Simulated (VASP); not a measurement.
All values below come from PBE GGA, VASP's PBE PAW potentials (set 64) (plane waves; VASP).

VASP ran on this input.

**KPOINTS**
```
kpoints
0
Gamma
11 11 11
0 0 0
```

POSCAR:
```
GdN
1
    0.0000000000     2.4900000000     2.4900000000
    2.4900000000     0.0000000000     2.4900000000
    2.4900000000     2.4900000000     0.0000000000
Gd N
1 1
Direct
  0.0000000000   0.0000000000   0.0000000000
  0.5000000000   0.5000000000   0.5000000000
```

### INCAR
```
! general
SYSTEM   =  GdN
PREC     =  Accurate
ENCUT    =  520
LREAL    =  .FALSE.
LASPH    =  .TRUE.

! electronic loop
EDIFF    =  1E-6
NELM     =  100
ALGO     =  Normal
LMAXMIX  =  6

! smearing
ISMEAR   =  1
SIGMA    =  0.1

! functional
GGA      =  PE

! ions
IBRION   =  2
NSW      =  60
ISIF     =  3
EDIFFG   =  -0.01

! output
LWAVE    =  .FALSE.
LCHARG   =  .FALSE.
```

POTCAR, in this order: Gd_3 N (PBE.64 set). Program: vasp_std.

Output of the run:

**OSZICAR**
```
       N       E                     dE             d eps       ncg     rms          rms(c)
DAV:   1     0.462900825155E+02    0.46290E+02   -0.69325E+03  1232   0.118E+03
DAV:   2    -0.151508440598E+02   -0.61441E+02   -0.56707E+02  1605   0.239E+02
DAV:   3    -0.184370215478E+02   -0.32862E+01   -0.31748E+01  1714   0.439E+01
DAV:   4    -0.184856456166E+02   -0.48624E-01   -0.48625E-01  1565   0.452E+00
DAV:   5    -0.184865072341E+02   -0.86162E-03   -0.86032E-03  1650   0.483E-01    0.268E+01
DAV:   6    -0.163637541506E+02    0.21228E+01   -0.19195E+01  1424   0.265E+01    0.247E+01
DAV:   7    -0.161671513049E+02    0.19660E+00   -0.14683E+00  1405   0.797E+00    0.170E+01
DAV:   8    -0.161694022576E+02   -0.22510E-02   -0.12259E-01  1331   0.370E+00    0.585E+00
DAV:   9    -0.161647122901E+02    0.46900E-02   -0.15207E-02  1492   0.101E+00    0.529E-01
DAV:  10    -0.161649620368E+02   -0.24975E-03   -0.55701E-04  1693   0.221E-01    0.368E-01
DAV:  11    -0.161649502383E+02    0.11798E-04   -0.96762E-05  1522   0.767E-02    0.187E-02
DAV:  12    -0.161649507964E+02   -0.55802E-06   -0.51215E-06  1560   0.221E-02
   1 F= -.16164951E+02 E0= -.16164934E+02  d E =-.161650E+02
```

### OUTCAR
```
------------------------ aborting loop because EDIFF is reached ----------------------------------------
  FORCE on cell =-STRESS in cart. coord.  units (eV):
  Direction    XX          YY          ZZ          XY          YZ          ZX
  --------------------------------------------------------------------------------------
  Total        0.0095182      0.0095182      0.0095182      0.0000000      0.0000000     -0.0000000
  in kB        0.4938965      0.4938965      0.4938965      0.0000000      0.0000000     -0.0000000
  external PRESSURE =       0.4938965 kB  Pullay stress =       0.0000000 kB
  volume of cell :       30.88
      direct lattice vectors                 reciprocal lattice vectors
     0.000000000  2.490000000  2.490000000    -0.200803213  0.200803213  0.200803213
     2.490000000  0.000000000  2.490000000     0.200803213 -0.200803213  0.200803213
     2.490000000  2.490000000  0.000000000     0.200803213  0.200803213 -0.200803213
 POSITION                                       TOTAL-FORCE (eV/Angst)
 -----------------------------------------------------------------------------------
      0.00000      0.00000      0.00000        -0.000000      0.000000     -0.000000
      2.49000      2.49000      2.49000         0.000000     -0.000000      0.000000
 -----------------------------------------------------------------------------------
    total drift:                                0.000000      0.000000      0.000000
  FREE ENERGIE OF THE ION-ELECTRON SYSTEM (eV)
  ---------------------------------------------------
  free  energy   TOTEN  =       -16.1649507964 eV

  energy  without entropy=      -16.1649015734  energy(sigma->0) =      -16.16493439

 reached required accuracy - stopping structural energy minimisation
```
(Selected blocks of OUTCAR.)

The 4f electrons are frozen in the core of the lanthanide potential, so 4f levels, which can set the real gap, and their magnetism are missing.

The compound is GdN in the rock salt structure. The cell was free to relax at this level, but the starting cell already met the EDIFFG threshold, so the run stopped after one ionic step with the cell unchanged. The start is the result of an earlier pass.
